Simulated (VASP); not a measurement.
These are PW91 GGA, VASP's PBE PAW potentials (set 64) (plane waves; VASP) values and carry that method's errors.

Input for VASP

**INCAR**
```
# general
SYSTEM  = FePt
PREC    = Accurate
ENCUT   = 520   # plane-wave cut-off (eV)
LREAL   = F   # projection in real space or not
LASPH   = T   # aspherical one-centre terms
ICHARG  = 11

# electronic loop
EDIFF   = 1E-7
NELM    = 100   # most electronic steps
ALGO    = Normal
LMAXMIX = 6

# smearing
ISMEAR  = 0
SIGMA   = 0.05

# functional
GGA     = 91   # PW91

# spin
ISPIN   = 2   # spin-polarised
MAGMOM  = 2.9 0.3

# output
LWAVE   = F
LCHARG  = F
LORBIT  = 11
```

**POSCAR**
```
FePt
1
    2.7293732066     0.0000000000     0.0000000000
    0.0000000000     2.7293732066     0.0000000000
    0.0000000000     0.0000000000     3.7698682891
Fe Pt
1 1
Direct
  0.0000000000   0.0000000000   0.0000000000
  0.5000000000   0.5000000000   0.5000000000
```

**KPOINTS**
```
k-points along high-symmetry lines
10
Line-mode
Reciprocal
  0.000000   0.000000   0.000000 ! GAMMA
  0.000000   0.500000   0.000000 ! X

  0.000000   0.500000   0.000000 ! X
  0.500000   0.500000   0.000000 ! M

  0.500000   0.500000   0.000000 ! M
  0.000000   0.000000   0.000000 ! GAMMA

  0.000000   0.000000   0.000000 ! GAMMA
  0.000000   0.000000   0.500000 ! Z

  0.000000   0.000000   0.500000 ! Z
  0.000000   0.500000   0.500000 ! R

  0.000000   0.500000   0.500000 ! R
  0.500000   0.500000   0.500000 ! A

  0.500000   0.500000   0.500000 ! A
  0.000000   0.000000   0.500000 ! Z

  0.000000   0.500000   0.000000 ! X
  0.000000   0.500000   0.500000 ! R

  0.500000   0.500000   0.000000 ! M
  0.500000   0.500000   0.500000 ! A
```

POTCAR, in this order: Fe Pt (PBE.64 set). Program: vasp_std. Read from the step before: CHGCAR.

Output

File OSZICAR:
```
       N       E                     dE             d eps       ncg     rms          rms(c)
DAV:   1     0.931938741414E+02    0.93194E+02   -0.88724E+03  5583   0.134E+03
DAV:   2    -0.104945263241E+02   -0.10369E+03   -0.92770E+02  5498   0.254E+02
DAV:   3    -0.137286049647E+02   -0.32341E+01   -0.31673E+01  6758   0.546E+01
DAV:   4    -0.137625555561E+02   -0.33951E-01   -0.33936E-01  6578   0.478E+00
DAV:   5    -0.137635204024E+02   -0.96485E-03   -0.96478E-03  7114   0.874E-01
DAV:   6    -0.137635679723E+02   -0.47570E-04   -0.47570E-04  7156   0.154E-01
DAV:   7    -0.137635696399E+02   -0.16676E-05   -0.16672E-05  7189   0.281E-02
DAV:   8    -0.137635697322E+02   -0.92247E-07   -0.93300E-07  5991   0.514E-03
   1 F= -.13763570E+02 E0= -.13762450E+02  d E =-.224014E-02  mag=     3.2138
```

### OUTCAR
```



 magnetization (x)

# of ion       s       p       d       tot
------------------------------------------
    1        0.012   0.004   2.924   2.940
    2       -0.015  -0.039   0.439   0.386
--------------------------------------------------
tot         -0.002  -0.034   3.363   3.326
```
(Selected blocks of OUTCAR.)

**OUTCAR**
```
 val. band max:        8.6775010654   @ k =   0.2778   0.2778   0.0000

 cond. band min:       8.6961549265   @ k =   0.0556   0.5000   0.5000



 spin component 1

 k-point     1 :       0.0000    0.0000    0.0000
  band No.  band energies     occupation
      1      -0.9759      1.00000
      2       2.2451      1.00000
      3       2.3831      1.00000
      4       5.1184      1.00000
      5       5.1184      1.00000
      6       5.5813      1.00000
      7       6.4683      1.00000
      8       6.5753      1.00000
      9       7.9424      1.00000
     10       8.0639      1.00000
     11       8.0639      1.00000
     12      10.5958      0.00000
     13      17.8724      0.00000
     14      20.1653      0.00000
     15      20.1653      0.00000

 k-point     2 :       0.0000    0.0556    0.0000
  band No.  band energies     occupation
      1      -0.8954      1.00000
      2       2.2910      1.00000
      3       2.4351      1.00000
      4       5.0840      1.00000
      5       5.1409      1.00000
      6       5.6034      1.00000
      7       6.4488      1.00000
      8       6.5746      1.00000
      9       7.7900      1.00000
     10       7.8703      1.00000
     11       8.0437      1.00000
     12      10.9456      0.00000
     13      17.8207      0.00000
     14      19.7201      0.00000
     15      20.3135      0.00000

 k-point     3 :       0.0000    0.1111    0.0000
  band No.  band energies     occupation
      1      -0.6594      1.00000
      2       2.4038      1.00000
      3       2.6098      1.00000
      4       4.9825      1.00000
      5       5.2079      1.00000
      6       5.6611      1.00000
      7       6.3929      1.00000
      8       6.5806      1.00000
      9       7.2262      1.00000
     10       7.6696      1.00000
     11       7.9835      1.00000
     12      11.7398      0.00000
     13      17.5523      0.00000
     14      18.8098      0.00000
...
```

The density is held fixed in this step, so its total energy and stress have no physical meaning. FePt is a metal: the "val. band max" and "cond. band min" are only the highest filled and lowest empty levels among the k-points on the path, not the edges of a gap. The moments printed here also come from occupations on the path alone, not from a full k-mesh. Unless said otherwise, spin-orbit coupling is left out, though it shifts the bands of the heavy elements here.

The compound is FePt in the L1_0 structure. It was relaxed first.
